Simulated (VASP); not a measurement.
Given:

```
Y
1.0
    3.65693     0.00000     0.00000
    0.00000     5.64382     0.00000
    0.00000     0.00000    30.86343
Y
10
Direct
  0.50000   0.50000   0.31188
  0.00000   0.00000   0.27767
  0.00000   0.50000   0.41449
  0.50000   0.00000   0.38028
  0.50000   0.50000   0.51710
  0.00000   0.00000   0.48290
  0.00000   0.50000   0.61972
  0.50000   0.00000   0.58551
  0.50000   0.50000   0.72233
  0.00000   0.00000   0.68812
```

Computed with PBE GGA, VASP's PBE PAW potentials (set 64) (plane waves; VASP). Settings: PREC = Normal, EDIFF = 1E-5, 400 eV cut-off, 8×5×1 Γ-centred mesh, first-order Methfessel-Paxton smearing of 0.10 eV, potentials Y_sv.

Question: The ions are relaxed. Give the cell that the relaxation ends in.

Answer: 
```
Y
1.0
    3.65693     0.00000     0.00000
    0.00000     5.64382     0.00000
    0.00000     0.00000    30.86343
Y
10
Direct
  0.50000   0.50000   0.31579
  0.00000   0.00000   0.27925
  0.00000   0.50000   0.41444
  0.50000   0.00000   0.37729
  0.50000   0.50000   0.51787
  0.00000   0.00000   0.48213
  0.00000   0.50000   0.62271
  0.50000   0.00000   0.58556
  0.50000   0.50000   0.72075
  0.00000   0.00000   0.68421
```

Question: How much energy does the relaxation gain?

Answer: The energy (σ→0) changes by -10.6 meV/atom, in 9 ionic steps.

```json
[
 {"step": "1", "E(σ→0) (eV)": "-61.6857", "max force (eV/Å)": "0.438", "pressure (GPa)": "-0.51", "volume (Å³)": "636.99"},
 {"step": "2", "E(σ→0) (eV)": "-61.7193", "max force (eV/Å)": "0.361", "pressure (GPa)": "-0.46", "volume (Å³)": "636.99"},
 {"step": "3", "E(σ→0) (eV)": "-61.7788", "max force (eV/Å)": "0.139", "pressure (GPa)": "-0.35", "volume (Å³)": "636.99"},
 {"step": "4", "E(σ→0) (eV)": "-61.7825", "max force (eV/Å)": "0.103", "pressure (GPa)": "-0.30", "volume (Å³)": "636.99"},
 {"step": "5", "E(σ→0) (eV)": "-61.7826", "max force (eV/Å)": "0.100", "pressure (GPa)": "-0.31", "volume (Å³)": "636.99"},
 {"step": "6", "E(σ→0) (eV)": "-61.7856", "max force (eV/Å)": "0.069", "pressure (GPa)": "-0.30", "volume (Å³)": "636.99"},
 {"step": "7", "E(σ→0) (eV)": "-61.7892", "max force (eV/Å)": "0.073", "pressure (GPa)": "-0.29", "volume (Å³)": "636.99"},
 {"step": "8", "E(σ→0) (eV)": "-61.7908", "max force (eV/Å)": "0.041", "pressure (GPa)": "-0.29", "volume (Å³)": "636.99"},
 {"step": "9", "E(σ→0) (eV)": "-61.7921", "max force (eV/Å)": "0.026", "pressure (GPa)": "-0.28", "volume (Å³)": "636.99"}
]
```

The cell is a thin slab with vacuum, built from Y (hcp): (100) face.
